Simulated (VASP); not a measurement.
These are AM05 GGA, VASP's PBE PAW potentials (set 64) (plane waves; VASP) values and carry that method's errors.

Input for VASP

### INCAR
```
! general
SYSTEM   =  ZnSe
PREC     =  Accurate
ENCUT    =  520   ! plane-wave cut-off (eV)
LREAL    =  .False.
LASPH    =  .True.   ! aspherical one-centre terms

! electronic loop
EDIFF    =  1E-6
NELM     =  100   ! most electronic steps
ALGO     =  Normal
LMAXMIX  =  4   ! l cut-off of mixed one-centre charges

! smearing
ISMEAR   =  0   ! Gaussian
SIGMA    =  0.05   ! width (eV)

! functional
GGA      =  AM

! ions
IBRION   =  2
NSW      =  60
ISIF     =  3   ! ions, shape and volume
EDIFFG   =  -0.01   ! ionic stop

! output
LWAVE    =  .False.
LCHARG   =  .False.
```

File POSCAR:
```
ZnSe
1.0
  0.0000000000   2.8350000000   2.8350000000
  2.8350000000   0.0000000000   2.8350000000
  2.8350000000   2.8350000000   0.0000000000
Zn Se
1 1
Cart
  0.0000000000   0.0000000000   0.0000000000
  1.4175000000   1.4175000000   1.4175000000
```

**KPOINTS**
```
Automatic
0
G
7 7 7
```

POTCAR, in this order: Zn Se (PBE.64 set). Program: vasp_std.

Output

### OUTCAR
```
 ion  position               nearest neighbor table
   1  0.000  0.000  0.000-   2 2.46   2 2.46   2 2.46   2 2.46
   2  0.250  0.250  0.250-   1 2.46   1 2.46   1 2.46   1 2.46
  LATTYP: Found a face centered cubic cell.
 ALAT       =     5.6700000000
 Subroutine PRICEL returns:
 Original cell was already a primitive cell.
 Subroutine GETGRP returns: Found 24 space group operations
The static configuration has the point symmetry T_d .
The dynamic configuration has the point symmetry T_d .
 Subroutine INISYM returns: Found 24 space group operations
 Subroutine IBZKPT returns following result:
 Found     20 irreducible k-points:

 Following reciprocal coordinates:
            Coordinates               Weight
  0.000000  0.000000  0.000000      1.000000
  0.142857  0.000000  0.000000      8.000000
  0.285714  0.000000  0.000000      8.000000
  0.428571  0.000000  0.000000      8.000000
  0.142857  0.142857  0.000000      6.000000
  0.285714  0.142857  0.000000     24.000000
  0.428571  0.142857  0.000000     24.000000
 -0.428571  0.142857  0.000000     24.000000
 -0.285714  0.142857  0.000000     24.000000
 -0.142857  0.142857  0.000000     12.000000
  0.285714  0.285714  0.000000      6.000000
  0.428571  0.285714  0.000000     24.000000
 -0.428571  0.285714  0.000000     24.000000
 -0.285714  0.285714  0.000000     12.000000
  0.428571  0.428571  0.000000      6.000000
 -0.428571  0.428571  0.000000     12.000000
  0.428571  0.285714  0.142857     24.000000
 -0.428571  0.285714  0.142857     48.000000
 -0.428571  0.428571  0.142857     24.000000
 -0.285714  0.428571  0.142857     24.000000
   k-points           NKPTS =     20   k-points in BZ     NKDIM =     20   number of bands    NBANDS=     13
   number of dos      NEDOS =    301   number of ions     NIONS =      2
   total plane-waves  NPLWV =  27000
   dimension x,y,z NGX =    30 NGY =   30 NGZ =   30
   dimension x,y,z NGXF=    60 NGYF=   60 NGZF=   60
   ions per type =               1   1
   PREC   = accura    normal or accurate (medium, high low for compatibility)
   ISTART =      0    job   : 0-new  1-cont  2-samecut
   ICHARG =      2    charge: 1-file 2-atom 10-const
   ISPIN  =      1    spin polarized calculation?
   LNONCOLLINEAR =      F non collinear calculations
   LSORBIT =      F    spin-orbit coupling
   INIWAV =      1    electr: 0-lowe 1-rand  2-diag
   ENCUT  =  520.0 eV  38.22 Ry    6.18 a.u.   7.45  7.45  7.45*2*pi/ulx,y,z
   NELM   =    100;   NELMIN=  2; NELMDL= -5     # of ELM steps
   EDIFF  = 0.1E-05   stopping-criterion for ELM
   LREAL  =      F    real-space projection
   NLSPLINE    = F    spline interpolate recip. space projectors
   LMAXMIX     =    4 max onsite mixed and CHGCAR
   VOSKOWN=      0    Vosko Wilk Nusair interpolation
   EDIFFG = -.1E-01   stopping-criterion for IOM
   NSW    =     60    number of steps for IOM
   NBLOCK =      1;   KBLOCK =     60    inner block; outer block
   IBRION =      2    ionic relax: 0-MD 1-quasi-New 2-CG
   NFREE  =      1    steps in history (QN), initial steepest desc. (CG)
   ISIF   =      3    stress and relaxation
   ISYM   =      2    0-nonsym 1-usesym 2-fastsym
   TEIN   =    0.0    initial temperature
   TEBEG  =    0.0;   TEEND  =   0.0 temperature during run
   SMASS  =  -3.00    Nose mass-parameter (am)
   PSTRESS=    0.0 pullay stress
   NELECT =      18.0000    total number of electrons
   EFERMI =   0.00;   METHOD = LEGACY
   ISMEAR =     0;   SIGMA  =   0.05  broadening in eV -4-tet -1-fermi 0-gaus
   IALGO  =     38    algorithm
   LDIAG  =      T    sub-space diagonalisation (order eigenvalues)
   IMIX   =      4    mixing-type and parameters
     AMIX     =   0.40;   BMIX     =  1.00
     AMIX_MAG =   1.60;   BMIX_MAG =  1.00
...
```

### OSZICAR
```
       N       E                     dE             d eps       ncg     rms          rms(c)
DAV:   1     0.816726475786E+02    0.81673E+02   -0.90801E+03   520   0.157E+03
DAV:   2    -0.133863152212E+01   -0.83011E+02   -0.79198E+02   545   0.267E+02
DAV:   3    -0.656031954327E+01   -0.52217E+01   -0.51957E+01   650   0.686E+01
DAV:   4    -0.660899660384E+01   -0.48677E-01   -0.48667E-01   570   0.703E+00
DAV:   5    -0.660926125242E+01   -0.26465E-03   -0.26465E-03   630   0.489E-01    0.489E+00
DAV:   6    -0.632951034055E+01    0.27975E+00   -0.75920E-01   702   0.314E+01    0.372E+00
DAV:   7    -0.631178184817E+01    0.17728E-01   -0.20328E-01   545   0.463E+00    0.157E+00
DAV:   8    -0.631109025782E+01    0.69159E-03   -0.45287E-03   595   0.686E-01    0.460E-01
DAV:   9    -0.631135416328E+01   -0.26391E-03   -0.11790E-03   578   0.329E-01    0.692E-02
DAV:  10    -0.631148284050E+01   -0.12868E-03   -0.21764E-04   593   0.159E-01    0.185E-02
DAV:  11    -0.631150225845E+01   -0.19418E-04   -0.47341E-05   563   0.756E-02    0.700E-03
DAV:  12    -0.631150387432E+01   -0.16159E-05   -0.78943E-06   615   0.213E-02    0.456E-03
DAV:  13    -0.631150437662E+01   -0.50229E-06   -0.13283E-06   513   0.111E-02
   1 F= -.63115044E+01 E0= -.63115044E+01  d E =-.631150E+01
       N       E                     dE             d eps       ncg     rms          rms(c)
DAV:   1    -0.632555663354E+01   -0.14053E-01   -0.17880E-01   620   0.908E+00    0.827E-01
DAV:   2    -0.631373768961E+01    0.11819E-01   -0.44403E-02   615   0.628E+00    0.300E-01
DAV:   3    -0.631231350548E+01    0.14242E-02   -0.15483E-03   563   0.438E-01    0.143E-01
DAV:   4    -0.631195664282E+01    0.35686E-03   -0.25928E-04   608   0.201E-01    0.562E-02
DAV:   5    -0.631191270646E+01    0.43936E-04   -0.58674E-05   777   0.149E-01    0.476E-03
DAV:   6    -0.631191308336E+01   -0.37690E-06   -0.15347E-05   560   0.631E-02    0.487E-03
DAV:   7    -0.631191314944E+01   -0.66080E-07   -0.20221E-06   411   0.254E-02
   2 F= -.63119131E+01 E0= -.63119131E+01  d E =-.408773E-03
       N       E                     dE             d eps       ncg     rms          rms(c)
DAV:   1    -0.631254059936E+01   -0.62752E-03   -0.79326E-03   620   0.194E+00    0.174E-01
DAV:   2    -0.631201244995E+01    0.52815E-03   -0.19081E-03   615   0.124E+00    0.640E-02
DAV:   3    -0.631194764872E+01    0.64801E-04   -0.67297E-05   550   0.775E-02    0.305E-02
DAV:   4    -0.631193198036E+01    0.15668E-04   -0.10115E-05   603   0.384E-02    0.117E-02
DAV:   5    -0.631193042114E+01    0.15592E-05   -0.17879E-06   369   0.303E-02    0.106E-03
DAV:   6    -0.631193053136E+01   -0.11023E-06   -0.12020E-06   276   0.180E-02
   3 F= -.63119305E+01 E0= -.63119305E+01  d E =-.426155E-03
```

### OUTCAR
```
------------------------ aborting loop because EDIFF is reached ----------------------------------------
  FORCE on cell =-STRESS in cart. coord.  units (eV):
  Direction    XX          YY          ZZ          XY          YZ          ZX
  --------------------------------------------------------------------------------------
  Total        0.0023490      0.0023490      0.0023490      0.0000000      0.0000000     -0.0000000
  in kB        0.0831365      0.0831365      0.0831365      0.0000000      0.0000000     -0.0000000
  external PRESSURE =       0.0831365 kB  Pullay stress =       0.0000000 kB
  volume of cell :       45.27
      direct lattice vectors                 reciprocal lattice vectors
     0.000000000  2.828708722  2.828708722    -0.176759097  0.176759097  0.176759097
     2.828708722  0.000000000  2.828708722     0.176759097 -0.176759097  0.176759097
     2.828708722  2.828708722  0.000000000     0.176759097  0.176759097 -0.176759097
  FREE ENERGIE OF THE ION-ELECTRON SYSTEM (eV)
  ---------------------------------------------------
  free  energy   TOTEN  =        -6.3119305314 eV

  energy  without entropy=       -6.3119305314  energy(sigma->0) =       -6.31193053

 reached required accuracy - stopping structural energy minimisation
```
(Selected blocks of OUTCAR.)

**CONTCAR**
```
ZnSe
   1.00000000000000
     0.0000000000000000    2.8287087218379554    2.8287087218379554
     2.8287087218379554    0.0000000000000000    2.8287087218379554
     2.8287087218379554    2.8287087218379554    0.0000000000000000
  Zn              Se
     1     1
Direct
     0.0000000000000000    0.0000000000000000    0.0000000000000000
     0.2500000000000000    0.2500000000000000    0.2500000000000000
```

**OUTCAR**
```
 val. band max:        1.5948667277   @ k =   0.0000   0.0000   0.0000

 cond. band min:       2.8897640459   @ k =   0.0000   0.0000   0.0000


 Fermi energy:         1.8018171790

 k-point     1 :       0.0000    0.0000    0.0000
  band No.  band energies     occupation
      1     -11.6969      2.00000
      2      -4.9979      2.00000
      3      -4.9979      2.00000
      4      -4.9979      2.00000
      5      -4.6249      2.00000
      6      -4.6249      2.00000
      7       1.5949      2.00000
      8       1.5949      2.00000
      9       1.5949      2.00000
     10       2.8898      0.00000
     11       7.3587      0.00000
     12       7.3587      0.00000
     13       7.3587      0.00000

 k-point     2 :       0.1429    0.0000    0.0000
  band No.  band energies     occupation
      1     -11.5651      2.00000
      2      -4.9877      2.00000
      3      -4.9774      2.00000
      4      -4.9774      2.00000
      5      -4.6265      2.00000
      6      -4.6265      2.00000
      7       0.0125      2.00000
      8       1.3983      2.00000
      9       1.3983      2.00000
     10       4.0083      0.00000
     11       7.3589      0.00000
     12       7.6797      0.00000
     13       7.6797      0.00000

 k-point     3 :       0.2857    0.0000    0.0000
  band No.  band energies     occupation
      1     -11.2403      2.00000
      2      -4.9370      2.00000
      3      -4.9370      2.00000
      4      -4.8983      2.00000
      5      -4.6225      2.00000
      6      -4.6224      2.00000
      7      -1.9351      2.00000
      8       1.0165      2.00000
      9       1.0165      2.00000
     10       4.3192      0.00000
     11       8.0404      0.00000
     12       8.0404      0.00000
     13       8.5977      0.00000

 k-point     4 :       0.4286    0.0000    0.0000
  band No.  band energies     occupation
      1     -10.9431      2.00000
      2      -4.9125      2.00000
      3      -4.9125      2.00000
...
```

The compound is ZnSe in the zinc blende structure. This run relaxes it. Symmetry was kept, so distortions that lower it aren't found.
